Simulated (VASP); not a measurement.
```xyz
8
Lattice="-3.2925 3.2925 3.2925 3.2925 -3.2925 3.2925 3.2925 3.2925 -3.2925" Properties=species:S:1:pos:R:3 pbc="T T T"
Si     0.6725     0.6725     0.6725
Si     2.6201    -0.6725     3.9650
Si     0.6725    -0.6725     2.6201
Si    -0.6725     3.9650     2.6201
Si     2.6201     2.6201     2.6201
Si     0.6725     3.9650    -0.6725
Si    -0.6725     0.6725     3.9650
Si     3.9650    -0.6725     0.6725
```

Method: PBE GGA with D3 dispersion (Becke-Johnson damping), VASP's PBE PAW potentials (set 64) (plane waves; VASP 6.6.1). Run with 400 eV cut-off, Gaussian smearing of 0.050 eV, potentials Si.

Question: Give the energies of bands 7 to 20 at the high-symmetry points, in eV from the Fermi level.

Answer: 
| band | Γ | H | N | P |
|---|---|---|---|---|
| 7 | -6.54 | -5.13 | -5.05 | -5.43 |
| 8 | -6.54 | -3.73 | -5.05 | -5.43 |
| 9 | -5.11 | -3.73 | -4.43 | -3.28 |
| 10 | -5.11 | -3.73 | -4.43 | -3.28 |
| 11 | -4.22 | -2.68 | -2.71 | -3.28 |
| 12 | -4.22 | -2.68 | -2.71 | -3.28 |
| 13 | -4.22 | -2.68 | -2.19 | -3.19 |
| 14 | -1.51 | -0.65 | -2.19 | -3.19 |
| 15 | -1.51 | 0.18 | -1.36 | -3.19 |
| 16 | -0.86 | 0.18 | -1.36 | -3.19 |
| 17 | 1.70 | 0.18 | 0.35 | 2.28 |
| 18 | 1.70 | 2.89 | 0.35 | 2.28 |
| 19 | 1.70 | 2.90 | 2.03 | 2.28 |
| 20 | 3.75 | 2.93 | 2.04 | 2.28 |

It has no gap at this level: it comes out as a metal or semimetal.

The structure comes from a measured Si entry (Ia-3) of the Crystallography Open Database, whose conditions weren't checked. It was relaxed first.
